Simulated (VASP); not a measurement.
An input for Quantum ESPRESSO's pw.x (written as the equivalent of a VASP run, and not itself run):

```
&CONTROL
  calculation = 'vc-relax'
  pseudo_dir = './pseudo'
  outdir = './out'
  tprnfor = .true.
  tstress = .true.
  nstep = 60
  forc_conv_thr = 0.00078
/
&SYSTEM
  ibrav = 0
  nat = 5
  ntyp = 3
  ecutwfc = 88
  occupations = 'smearing'
  smearing = 'gaussian'
  degauss = 0.003675
  input_dft = 'pbesol'
/
&ELECTRONS
  conv_thr = 7.3e-08
  electron_maxstep = 100
/
&IONS
/
&CELL
/
ATOMIC_SPECIES
  Na 22.990 Na.upf
  Nb 92.906 Nb.upf
  O 15.999 O.upf
CELL_PARAMETERS angstrom
     3.9437033   -0.0000000    0.0000000
     0.0000000    3.9437033   -0.0000000
     0.0000000    0.0000000    3.9437033
ATOMIC_POSITIONS crystal
  Na   0.0000000  0.0000000  0.0000000
  Nb   0.5000000  0.5000000  0.5000000
  O    0.5000000  0.5000000  0.0000000
  O    0.0000000  0.5000000  0.5000000
  O    0.5000000  0.0000000  0.5000000
K_POINTS automatic
  5 5 5 0 0 0
```

Translate this input to VASP (INCAR, KPOINTS, POSCAR, choice of POTCAR).

One answer among several that fit: 
File KPOINTS:
```
Automatic mesh
0
Gamma
5 5 5
0 0 0
```

INCAR:
```
SYSTEM = NaNbO3
PREC = Accurate
ENCUT = 520
EDIFF = 1E-6
NELM = 100
ALGO = Normal
LREAL = .FALSE.
LASPH = .TRUE.
ISMEAR = 0
SIGMA = 0.05
GGA = PS
LMAXMIX = 4
LWAVE = .FALSE.
LCHARG = .FALSE.
IBRION = 2
ISIF = 3
NSW = 60
EDIFFG = -0.02
```

POSCAR:
```
NaNbO3
1.0
  3.9437033259   0.0000000000   0.0000000000
  0.0000000000   3.9437033259   0.0000000000
  0.0000000000   0.0000000000   3.9437033259
Na Nb O
1 1 3
Cartesian
  0.0000000000   0.0000000000   0.0000000000
  1.9718516630   1.9718516630   1.9718516630
  1.9718516630   1.9718516630   0.0000000000
  0.0000000000   1.9718516630   1.9718516630
  1.9718516630   0.0000000000   1.9718516630
```

POTCAR, in this order: Na_pv Nb_sv O (PBE.64 set). Program: vasp_std.

Limits of the translation: the potentials are each code's own (VASP's PAW set, PseudoDojo norm-conserving files in pw.x), so ENCUT and ecutwfc are chosen apart and not converted; conv_thr bounds pw.x's estimated SCF error, while EDIFF bounds the energy change between steps; forc_conv_thr acts on force components and is met together with etot_conv_thr.

The structure comes from a computed database's NaNbO3 entry (Pm-3m); how it stands against other phases isn't given here. It was relaxed first. The start is the result of an earlier pass.
